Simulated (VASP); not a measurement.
# WSO in VASP: a series of runs, part 2 of 2

VASP 6.6.1. Earlier steps stand in the parts before.

**3. Single point, HSE06, non-collinear spin, zero start, spin-orbit coupling**

This run uses another cell than the first one.

POSCAR

```
WSO
1.0
    2.9920703912      0.0000000000      0.0000000000
   -1.4960351956      2.5912089687      0.0000000000
    0.0000000000      0.0000000000     30.2124244000
W O S
1 1 1
Direct
    0.3333333333      0.6666666667      0.3030705986
    0.6666666667      0.3333333333      0.3412662347
    0.6666666667      0.3333333333      0.2493352415
```

INCAR.step1

```
PREC = Accurate
ENCUT = 520
EDIFF = 1E-5
ISMEAR = 0
SIGMA = 0.01
LREAL = F
LASPH = T
NELM = 150
ALGO = Normal
ISIF = 2
LWAVE = T
LCHARG = F
LNONCOLLINEAR = T
MAGMOM = 0 0 0 0 0 0 0 0 0
LORBIT = 11
LSORBIT = T
GGA_COMPAT = F
LORBMOM = T
LMAXMIX = 4
LDIPOL = T
IDIPOL = 3
DIPOL = 0.5 0.5 0.298
NBANDS = 39
GGA = PE
KPAR = 4
```

INCAR.step2

```
PREC = Accurate
ENCUT = 520
EDIFF = 1E-7
ISMEAR = 0
SIGMA = 0.01
LREAL = F
LASPH = T
NELM = 150
ALGO = Normal
ISIF = 2
LWAVE = F
LCHARG = F
LNONCOLLINEAR = T
MAGMOM = 0 0 0 0 0 0 0 0 0
LORBIT = 11
LSORBIT = T
GGA_COMPAT = F
LORBMOM = T
LMAXMIX = 4
LDIPOL = T
IDIPOL = 3
DIPOL = 0.5 0.5 0.298
GGA = PE
LHFCALC = T
HFSCREEN = 0.2079
PRECFOCK = Normal
NBANDS = 39
ISTART = 1
KPAR = 4
```

KPOINTS

```
Automatic mesh
0
Gamma
  6 6 1
```

Potentials or basis: VASP PAW PBE potentials, release 64 (W_sv, O, S).

The run is started by

```console
> cat potpaw_PBE.64/W_sv/POTCAR potpaw_PBE.64/O/POTCAR potpaw_PBE.64/S/POTCAR > POTCAR
> cp INCAR.step1 INCAR
> mpirun -np 4 vasp_ncl > vasp.out
> cp INCAR.step2 INCAR
> mpirun -np 4 vasp_ncl > vasp.out
```

OUTCAR:

```text
PREC = Accurate
   ENCUT = 520
   EDIFF = 1E-7
   ISMEAR = 0
   LREAL = F
   LASPH = T
   NELM = 150
   ISIF = 2
   LNONCOLLINEAR = T
   LORBIT = 11
   LSORBIT = T
   GGA = PE
   LHFCALC = T
   HFSCREEN = 0.2079
   PRECFOCK = Normal
   ISTART = 1

 ion  position               nearest neighbor table
   1  0.333  0.667  0.303-   2 2.08   2 2.08   2 2.08   3 2.37   3 2.37   3 2.37
   2  0.667  0.333  0.341-   1 2.08   1 2.08   1 2.08
   3  0.667  0.333  0.249-   1 2.37   1 2.37   1 2.37

  LATTYP: Found a hexagonal cell.
 ALAT       =     2.9920703912
 C/A-ratio  =    10.0974978693

  Lattice vectors:

 A1 = (   2.9920703912,   0.0000000000,   0.0000000000)
 A2 = (  -1.4960351956,   2.5912089687,   0.0000000000)
 A3 = (   0.0000000000,   0.0000000000,  30.2124244000)

Analysis of symmetry for initial positions (statically):
=====================================================================
 Subroutine PRICEL returns:
 Original cell was already a primitive cell.

 Routine SETGRP: Setting up the symmetry group for a
 hexagonal supercell.

 Subroutine GETGRP returns: Found  6 space group operations
 (whereof  6 operations were pure point group operations)
 out of a pool of 24 trial point group operations.

The static configuration has the point symmetry C_3v.

Analysis of symmetry for dynamics (positions and initial velocities):
=====================================================================
 Subroutine PRICEL returns:
 Original cell was already a primitive cell.

 Routine SETGRP: Setting up the symmetry group for a
 hexagonal supercell.

 Subroutine GETGRP returns: Found  6 space group operations
 (whereof  6 operations were pure point group operations)
 out of a pool of 24 trial point group operations.

The dynamic configuration has the point symmetry C_3v.

Analysis of structural, dynamic, and magnetic symmetry:
=====================================================================
 Subroutine PRICEL returns:
 Original cell was already a primitive cell.

 Routine SETGRP: Setting up the symmetry group for a
 hexagonal supercell.

 Subroutine GETGRP returns: Found  6 space group operations
 (whereof  6 operations were pure point group operations)
 out of a pool of 24 trial point group operations.

The overall configuration has the point symmetry C_3v.

 Subroutine INISYM returns: Found  6 space group operations
 (whereof  6 operations are pure point group operations),
 and found     1 'primitive' translations

----------------------------------------------------------------------------------------

                                     Primitive cell

  volume of cell :     234.2393

  direct lattice vectors                    reciprocal lattice vectors
     2.992070391  0.000000000  0.000000000     0.334216736  0.192960122  0.000000000
    -1.496035196  2.591208969  0.000000000     0.000000000  0.385920245  0.000000000
     0.000000000  0.000000000 30.212424400     0.000000000  0.000000000  0.033098966

  length of vectors
     2.992070391  2.992070391 30.212424400     0.385920245  0.385920245  0.033098966

[... 553 lines left out ...]
  --------------------------------------------------------------------------------------
  -------------------------------------------------------------------------------------
  Total       -0.6994635     -0.6994635     -0.6461498     -0.0000000      0.0000000      0.0000000
  in kB       -4.7842715     -4.7842715     -4.4196106     -0.0000000      0.0000000      0.0000000
  external PRESSURE =      -4.6627178 kB  Pullay stress =       0.0000000 kB

 VOLUME and BASIS-vectors are now :
 -----------------------------------------------------------------------------
  energy-cutoff  :      520.00
  volume of cell :      234.24
      direct lattice vectors                 reciprocal lattice vectors
     2.992070391  0.000000000  0.000000000     0.334216736  0.192960122  0.000000000
    -1.496035196  2.591208969  0.000000000     0.000000000  0.385920245  0.000000000
     0.000000000  0.000000000 30.212424400     0.000000000  0.000000000  0.033098966

 POSITION                                       TOTAL-FORCE (eV/Angst)
 -----------------------------------------------------------------------------------
     -0.00000      1.72747      9.15650        -0.000000     -0.000000     -0.107488
      1.49604      0.86374     10.31048         0.000000      0.000000     -0.149249
      1.49604      0.86374      7.53302         0.000000     -0.000000      0.256737
 -----------------------------------------------------------------------------------
    total drift:                               -0.000000     -0.000000      0.000590

  FREE ENERGIE OF THE ION-ELECTRON SYSTEM (eV)
  ---------------------------------------------------
  free  energy   TOTEN  =       -31.8048477996 eV

  energy  without entropy=      -31.8048477996  energy(sigma->0) =      -31.80484780

 vacuum level on the upper side and lower side of the slab         3.203         1.519

 orbital moment (x)

 # of ion     p       d       tot
 ----------------------------------------
  1        -0.000  -0.000  -0.000
  2         0.000   0.000   0.000
  3        -0.000   0.000  -0.000
 ----------------------------------------
           -0.000  -0.000  -0.000

 orbital moment (y)

 # of ion     p       d       tot
 ----------------------------------------
  1         0.000   0.000   0.000
  2        -0.000   0.000  -0.000
  3         0.000   0.000   0.000
 ----------------------------------------
            0.000   0.000   0.000

 orbital moment (z)

 # of ion     p       d       tot
 ----------------------------------------
  1         0.000  -0.000  -0.000
  2         0.000   0.000   0.000
  3        -0.000   0.000  -0.000
 ----------------------------------------
            0.000  -0.000  -0.000

 Spin-Orbit-Coupling matrix elements

 Ion:    1  E_soc:     -1.4268218
 l=   1
     0.0000000    -0.2105567    -0.2114859
    -0.2105567     0.0000000    -0.2105567
    -0.2114859    -0.2105567     0.0000000
 l=   2
     0.0000000    -0.0049228     0.0000000    -0.0049228    -0.0227800
    -0.0049228     0.0000000    -0.0172270    -0.0038864    -0.0049228
     0.0000000    -0.0172270     0.0000000    -0.0172270     0.0000000
    -0.0049228    -0.0038864    -0.0172270     0.0000000    -0.0049228
    -0.0227800    -0.0049228     0.0000000    -0.0049228     0.0000000
 l=   3
     0.0000000     0.0000000     0.0000000     0.0000000     0.0000000     0.0000000     0.0000000
     0.0000000     0.0000000     0.0000000     0.0000000     0.0000000     0.0000000     0.0000000
     0.0000000     0.0000000     0.0000000     0.0000000     0.0000000     0.0000000     0.0000000
     0.0000000     0.0000000     0.0000000     0.0000000     0.0000000     0.0000000     0.0000000
[... 29 lines left out ...]
 l=   2
     0.0000000     0.0000000     0.0000000     0.0000000     0.0000000
     0.0000000     0.0000000     0.0000000     0.0000000     0.0000000
     0.0000000     0.0000000     0.0000000     0.0000000     0.0000000
     0.0000000     0.0000000     0.0000000     0.0000000     0.0000000
     0.0000000     0.0000000     0.0000000     0.0000000     0.0000000
 l=   3
     0.0000000     0.0000000     0.0000000     0.0000000     0.0000000     0.0000000     0.0000000
     0.0000000     0.0000000     0.0000000     0.0000000     0.0000000     0.0000000     0.0000000
     0.0000000     0.0000000     0.0000000     0.0000000     0.0000000     0.0000000     0.0000000
     0.0000000     0.0000000     0.0000000     0.0000000     0.0000000     0.0000000     0.0000000
     0.0000000     0.0000000     0.0000000     0.0000000     0.0000000     0.0000000     0.0000000
     0.0000000     0.0000000     0.0000000     0.0000000     0.0000000     0.0000000     0.0000000
     0.0000000     0.0000000     0.0000000     0.0000000     0.0000000     0.0000000     0.0000000

 total charge

# of ion       s       p       d       tot
------------------------------------------
    1        2.309   6.388   3.287  11.985
    2        1.578   3.441   0.000   5.019
    3        1.360   2.397   0.000   3.756
--------------------------------------------------
tot          5.247  12.226   3.287  20.760

 magnetization (x)

# of ion       s       p       d       tot
------------------------------------------
    1        0.000   0.000   0.000   0.000
    2        0.000  -0.000   0.000  -0.000
    3        0.000   0.000   0.000   0.000
--------------------------------------------------
tot          0.000  -0.000   0.000  -0.000

 magnetization (y)

# of ion       s       p       d       tot
------------------------------------------
    1        0.000   0.000   0.000   0.000
    2        0.000   0.000   0.000   0.000
    3        0.000   0.000   0.000   0.000
--------------------------------------------------
tot          0.000   0.000   0.000   0.000

 magnetization (z)

# of ion       s       p       d       tot
------------------------------------------
    1        0.000   0.000  -0.000  -0.000
    2       -0.000   0.000   0.000  -0.000
    3        0.000   0.000   0.000   0.000
--------------------------------------------------
tot         -0.000   0.000  -0.000  -0.000
```

Wall time 1.7 h (4 MPI ranks of Intel Xeon Platinum 8488C (Sapphire Rapids), shared host); peak memory 1.1 GiB.

What came out:

```yaml
Free_energy: -31.8048 eV
Largest_force: 0.257 eV/Å
Net_moment: 0.00 μB per cell
Valence_electrons_inside_the_program's_atomic_spheres: W 11.98; O 5.02; S 3.76
```

Forces on the atoms (eV/Å):
```
W    0.000  0.000 -0.107
O    0.000  0.000 -0.149
S    0.000  0.000  0.257
```

Moments on the atoms (μB; x, y, z):
```
W   0.00 0.00 0.00
O   0.00 0.00 0.00
S   0.00 0.00 0.00
```

Caveat: the k points lie up to 0.40 Å⁻¹ apart; the PAW data sets were made with another functional, which shifts forces and pressure a little.
